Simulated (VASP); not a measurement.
Method: PBE GGA, VASP's PBE PAW potentials (set 64) (plane waves; VASP 6.6.1).

The input files of a VASP run:

### POSCAR
```
Sr3AsN
1
    5.0956700000     0.0000000000     0.0000000000
    0.0000000000     5.0956700000     0.0000000000
    0.0000000000     0.0000000000     5.0956700000
Sr As N
3 1 1
Direct
  0.0000000000   0.5000000000   0.5000000000
  0.5000000000   0.0000000000   0.5000000000
  0.5000000000   0.5000000000   0.0000000000
  0.0000000000   0.0000000000   0.0000000000
  0.5000000000   0.5000000000   0.5000000000
```

### INCAR
```
ALGO=Normal
EDIFF=1E-6
ENCUT=520
GGA=PE
ISIF=2
ISMEAR=0
LASPH=.TRUE.
LCHARG=.FALSE.
LMAXMIX=4
LREAL=.FALSE.
LWAVE=.FALSE.
NELM=100
PREC=Accurate
SIGMA=0.05
SYSTEM=Sr3AsN
```

File KPOINTS:
```
kpoints
0
G
 4 4 4
```

POTCAR, in this order: Sr_sv As N (PBE.64 set). Program: vasp_std.

Task: What does the run give for the energy per atom (σ→0)?

Result: 
```
Item                            Value
---------------------  --------------
energy per atom (σ→0)  -4.449 eV/atom
```

### OSZICAR
```
...
DAV:   9    -0.222387530151E+02    0.86627E-01   -0.60844E-01   664   0.284E+00    0.136E+00
DAV:  10    -0.222453151073E+02   -0.65621E-02   -0.45638E-02   632   0.868E-01    0.551E-01
DAV:  11    -0.222454443798E+02   -0.12927E-03   -0.28660E-03   688   0.250E-01    0.234E-01
DAV:  12    -0.222451164496E+02    0.32793E-03   -0.59920E-03   688   0.236E-01    0.401E-02
DAV:  13    -0.222451332306E+02   -0.16781E-04   -0.38571E-04   624   0.803E-02    0.334E-02
DAV:  14    -0.222451325817E+02    0.64891E-06   -0.27452E-05   632   0.227E-02    0.170E-02
DAV:  15    -0.222451326207E+02   -0.39006E-07   -0.36269E-06   560   0.854E-03
   1 F= -.22245133E+02 E0= -.22245133E+02  d E =-.193953E-10
```

The structure comes from a computed database's Sr3AsN entry (Pm-3m); how it stands against other phases isn't given here. The cell was not relaxed at this level.
